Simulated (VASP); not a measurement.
Method: LDA (Ceperley-Alder, Perdew-Zunger), VASP's LDA PAW potentials (set 64) (plane waves; VASP).

Input for VASP

INCAR:
```
ALGO = Normal
EDIFF = 1E-6
EDIFFG = -0.005
ENCUT = 620
IBRION = 2
ISIF = 4
ISMEAR = 0
LASPH = T
LCHARG = F
LREAL = F
LWAVE = F
NELM = 100
NSW = 40
PREC = Accurate
SIGMA = 0.05
SYSTEM = SiO2
```

POSCAR:
```
SiO2
1
    2.4073175972    -4.1695964985     0.0000000000
    2.4073175972     4.1695964985     0.0000000000
    0.0000000000     0.0000000000     5.3329386327
Si O
3 6
Direct
  0.0000000000   0.4641151938   0.3333330000
  0.5358848062   0.5358848062   0.0000000000
  0.4641151938   0.0000000000   0.6666670000
  0.2764847376   0.4109848827   0.2207272615
  0.5890151173   0.8654998550   0.8873942615
  0.7235152624   0.1345001450   0.4459387385
  0.8654998550   0.5890151173   0.1126057385
  0.4109848827   0.2764847376   0.7792727385
  0.1345001450   0.7235152624   0.5540612615
```

### KPOINTS
```
Automatic
0
G
6 6 5
```

POTCAR, in this order: Si O (LDA.64 set). Program: vasp_std.

Output of the run:

**OSZICAR**
```
...
       N       E                     dE             d eps       ncg     rms          rms(c)
DAV:   1    -0.779241388403E+02    0.45807E-03   -0.34713E-01  1576   0.415E+00    0.945E-02
DAV:   2    -0.779246850925E+02   -0.54625E-03   -0.65150E-03  1826   0.529E-01    0.541E-02
DAV:   3    -0.779246266361E+02    0.58456E-04   -0.75712E-05  1852   0.698E-02    0.338E-02
DAV:   4    -0.779245924271E+02    0.34209E-04   -0.11468E-04  1796   0.888E-02    0.482E-03
DAV:   5    -0.779245946482E+02   -0.22212E-05   -0.26816E-05  1816   0.356E-02    0.411E-03
DAV:   6    -0.779245945483E+02    0.99969E-07   -0.38271E-07  1118   0.405E-03
  13 F= -.77924595E+02 E0= -.77924595E+02  d E =-.272091E-03
       N       E                     dE             d eps       ncg     rms          rms(c)
DAV:   1    -0.779245435220E+02    0.51126E-04   -0.87902E-02  1576   0.209E+00    0.465E-02
DAV:   2    -0.779246813228E+02   -0.13780E-03   -0.16424E-03  1826   0.266E-01    0.276E-02
DAV:   3    -0.779246666097E+02    0.14713E-04   -0.18941E-05  1860   0.349E-02    0.174E-02
DAV:   4    -0.779246576750E+02    0.89347E-05   -0.29590E-05  1791   0.453E-02    0.245E-03
DAV:   5    -0.779246582575E+02   -0.58243E-06   -0.70074E-06  1796   0.182E-02
  14 F= -.77924658E+02 E0= -.77924658E+02  d E =-.335800E-03
       N       E                     dE             d eps       ncg     rms          rms(c)
DAV:   1    -0.779247190123E+02   -0.61337E-04   -0.33148E-02  1576   0.128E+00    0.404E-02
DAV:   2    -0.779247746949E+02   -0.55683E-04   -0.66296E-04  1826   0.171E-01    0.184E-02
DAV:   3    -0.779247676358E+02    0.70591E-05   -0.96223E-06  1836   0.253E-02    0.108E-02
DAV:   4    -0.779247643210E+02    0.33147E-05   -0.11771E-05  1816   0.283E-02    0.159E-03
DAV:   5    -0.779247645442E+02   -0.22312E-06   -0.25489E-06  1358   0.116E-02
  15 F= -.77924765E+02 E0= -.77924765E+02  d E =-.106287E-03
       N       E                     dE             d eps       ncg     rms          rms(c)
DAV:   1    -0.779247669053E+02   -0.25843E-05   -0.63163E-03  1586   0.560E-01    0.184E-02
DAV:   2    -0.779247774291E+02   -0.10524E-04   -0.12571E-04  1826   0.745E-02    0.767E-03
DAV:   3    -0.779247760985E+02    0.13306E-05   -0.17541E-06  1333   0.111E-02    0.437E-03
DAV:   4    -0.779247755259E+02    0.57263E-06   -0.22296E-06  1158   0.125E-02
  16 F= -.77924776E+02 E0= -.77924776E+02  d E =-.117268E-03
       N       E                     dE             d eps       ncg     rms          rms(c)
DAV:   1    -0.779248079864E+02   -0.31888E-04   -0.45367E-03  1586   0.484E-01    0.182E-02
DAV:   2    -0.779248141800E+02   -0.61935E-05   -0.81976E-05  1831   0.611E-02    0.686E-03
DAV:   3    -0.779248131788E+02    0.10011E-05   -0.11072E-06  1153   0.921E-03    0.441E-03
DAV:   4    -0.779248127220E+02    0.45679E-06   -0.19631E-06  1123   0.112E-02
  17 F= -.77924813E+02 E0= -.77924813E+02  d E =-.371962E-04
       N       E                     dE             d eps       ncg     rms          rms(c)
DAV:   1    -0.779248220020E+02   -0.88232E-05   -0.28652E-02  1576   0.122E+00    0.473E-02
DAV:   2    -0.779248610576E+02   -0.39056E-04   -0.51631E-04  1831   0.154E-01    0.171E-02
DAV:   3    -0.779248547563E+02    0.63013E-05   -0.79402E-06  1816   0.233E-02    0.109E-02
DAV:   4    -0.779248519558E+02    0.28005E-05   -0.99088E-06  1821   0.245E-02    0.239E-03
DAV:   5    -0.779248521456E+02   -0.18983E-06   -0.19815E-06  1286   0.998E-03
  18 F= -.77924852E+02 E0= -.77924852E+02  d E =-.766198E-04
       N       E                     dE             d eps       ncg     rms          rms(c)
DAV:   1    -0.779248750743E+02   -0.23118E-04   -0.16056E-03  1606   0.292E-01    0.205E-02
DAV:   2    -0.779248731556E+02    0.19187E-05   -0.25183E-05  1831   0.361E-02    0.114E-02
DAV:   3    -0.779248710867E+02    0.20688E-05   -0.23853E-06  1168   0.134E-02    0.217E-03
DAV:   4    -0.779248710873E+02   -0.50841E-09   -0.67632E-07  1043   0.611E-03
  19 F= -.77924871E+02 E0= -.77924871E+02  d E =-.189416E-04
       N       E                     dE             d eps       ncg     rms          rms(c)
DAV:   1    -0.779248710902E+02   -0.34906E-08   -0.30758E-07   988   0.423E-03    0.777E-04
DAV:   2    -0.779248710918E+02   -0.15752E-08   -0.31745E-08   938   0.131E-03
  20 F= -.77924871E+02 E0= -.77924871E+02  d E =-.189462E-04
       N       E                     dE             d eps       ncg     rms          rms(c)
DAV:   1    -0.779248868817E+02   -0.15791E-04   -0.32082E-03  1576   0.410E-01    0.200E-02
DAV:   2    -0.779248894375E+02   -0.25559E-05   -0.54893E-05  1988   0.486E-02    0.877E-03
DAV:   3    -0.779248882067E+02    0.12308E-05   -0.91510E-07  1148   0.841E-03    0.470E-03
DAV:   4    -0.779248878419E+02    0.36480E-06   -0.11451E-06  1088   0.844E-03
  21 F= -.77924888E+02 E0= -.77924888E+02  d E =-.167501E-04
       N       E                     dE             d eps       ncg     rms          rms(c)
DAV:   1    -0.779248976188E+02   -0.94121E-05   -0.83039E-03  1566   0.659E-01    0.327E-02
DAV:   2    -0.779249042158E+02   -0.65969E-05   -0.14376E-04  1988   0.787E-02    0.142E-02
DAV:   3    -0.779249009348E+02    0.32809E-05   -0.24852E-06  1227   0.137E-02    0.754E-03
DAV:   4    -0.779248999724E+02    0.96247E-06   -0.29805E-06  1167   0.136E-02
  22 F= -.77924900E+02 E0= -.77924900E+02  d E =-.288805E-04
       N       E                     dE             d eps       ncg     rms          rms(c)
DAV:   1    -0.779249125170E+02   -0.11582E-04   -0.32961E-03  1576   0.411E-01    0.214E-02
DAV:   2    -0.779249129129E+02   -0.39590E-06   -0.63116E-05  1826   0.534E-02    0.114E-02
DAV:   3    -0.779249102781E+02    0.26349E-05   -0.26323E-06  1336   0.136E-02    0.393E-03
DAV:   4    -0.779249100238E+02    0.25427E-06   -0.11995E-06  1053   0.835E-03
  23 F= -.77924910E+02 E0= -.77924910E+02  d E =-.100514E-04
       N       E                     dE             d eps       ncg     rms          rms(c)
DAV:   1    -0.779249104243E+02   -0.14621E-06   -0.75278E-05  1636   0.619E-02    0.353E-03
DAV:   2    -0.779249104345E+02   -0.10241E-07   -0.14494E-06  1205   0.833E-03
  24 F= -.77924910E+02 E0= -.77924910E+02  d E =-.104622E-04
       N       E                     dE             d eps       ncg     rms          rms(c)
DAV:   1    -0.779249170195E+02   -0.65953E-05   -0.24027E-03  1576   0.350E-01    0.130E-02
DAV:   2    -0.779249196879E+02   -0.26684E-05   -0.45790E-05  1831   0.446E-02    0.684E-03
DAV:   3    -0.779249188021E+02    0.88577E-06   -0.87980E-07  1161   0.804E-03
  25 F= -.77924919E+02 E0= -.77924919E+02  d E =-.836762E-05
       N       E                     dE             d eps       ncg     rms          rms(c)
DAV:   1    -0.779249136275E+02    0.60604E-05   -0.11864E-02  1566   0.776E-01    0.284E-02
DAV:   2    -0.779249273103E+02   -0.13683E-04   -0.22256E-04  1831   0.982E-02    0.145E-02
DAV:   3    -0.779249234246E+02    0.38857E-05   -0.44741E-06  1418   0.170E-02    0.690E-03
DAV:   4    -0.779249224178E+02    0.10069E-05   -0.30742E-06  1374   0.142E-02    0.113E-03
DAV:   5    -0.779249224520E+02   -0.34262E-07   -0.55419E-07  1048   0.542E-03
  26 F= -.77924922E+02 E0= -.77924922E+02  d E =-.120175E-04
       N       E                     dE             d eps       ncg     rms          rms(c)
DAV:   1    -0.779249226806E+02   -0.26283E-06   -0.90460E-04  1566   0.214E-01    0.765E-03
DAV:   2    -0.779249237668E+02   -0.10862E-05   -0.17228E-05  1831   0.274E-02    0.412E-03
DAV:   3    -0.779249234680E+02    0.29880E-06   -0.29377E-07   913   0.467E-03
  27 F= -.77924923E+02 E0= -.77924923E+02  d E =-.130335E-04
```

**OUTCAR**
```
------------------------ aborting loop because EDIFF is reached ----------------------------------------
  FORCE on cell =-STRESS in cart. coord.  units (eV):
  Direction    XX          YY          ZZ          XY          YZ          ZX
  --------------------------------------------------------------------------------------
  Total        0.6004973      0.6004973      0.6156155      0.0000000      0.0000000     -0.0000000
  in kB        8.9866454      8.9866460      9.2128957      0.0000000      0.0000000     -0.0000000
  external PRESSURE =       9.0620624 kB  Pullay stress =       0.0000000 kB
  volume of cell :      107.06
      direct lattice vectors                 reciprocal lattice vectors
     2.408385018 -4.171445358  0.000000000     0.207608001 -0.119862531 -0.000000000
     2.408385018  4.171445358 -0.000000000     0.207608001  0.119862531  0.000000000
     0.000000000 -0.000000000  5.328212413    -0.000000000  0.000000000  0.187680205
 POSITION                                       TOTAL-FORCE (eV/Angst)
 -----------------------------------------------------------------------------------
      3.51586     -2.25324      1.77607         0.000383      0.000663      0.000000
      2.60182     -0.00000      0.00000        -0.000765     -0.000000      0.000000
      3.51586      2.25324      3.55214         0.000383     -0.000663      0.000000
      1.66804      0.52171      1.20912         0.000448     -0.001719     -0.003211
      3.53094      1.18372      4.76126         0.001265      0.001248     -0.003211
      2.02617     -2.46602      2.34302        -0.001713     -0.000471      0.003211
      3.53094     -1.18372      0.56695         0.001265     -0.001248      0.003211
      1.66804     -0.52171      4.11910         0.000448      0.001719      0.003211
      2.02617      2.46602      2.98519        -0.001713      0.000471     -0.003211
 -----------------------------------------------------------------------------------
    total drift:                               -0.001424      0.000095      0.000003
  FREE ENERGIE OF THE ION-ELECTRON SYSTEM (eV)
  ---------------------------------------------------
  free  energy   TOTEN  =       -77.9249234680 eV

  energy  without entropy=      -77.9249234680  energy(sigma->0) =      -77.92492347

 reached required accuracy - stopping structural energy minimisation
```
(Selected blocks of OUTCAR.)

CONTCAR:
```
SiO2
   1.00000000000000
     2.4083850183410642   -4.1714453575492838    0.0000000000000000
     2.4083850183410642    4.1714453575492838   -0.0000000000000000
     0.0000000000000000   -0.0000000000000000    5.3282124131517286
  Si              O
     3     6
Direct
     0.9999999999970729    0.4598422953599544    0.3333330000000032
     0.5401577046429729    0.5401577046429729    0.0000000000000000
     0.4598422953599544    0.9999999999970729    0.6666669999999968
     0.2837663984685442    0.4088323615763329    0.2269269988291807
     0.5911676384338024    0.8749340370015194    0.8935939988291772
     0.7162336015221489    0.1250659629976518    0.4397390011708187
     0.8749340370015194    0.5911676384338024    0.1064060011708226
     0.4088323615763329    0.2837663984685442    0.7730730011708196
     0.1250659629976518    0.7162336015221489    0.5602609988291811
```

The compound is SiO2 in the quartz structure. This cell is one point of a volume scan, at 0.97 of the reference volume. Symmetry was kept, so distortions that lower it aren't found.
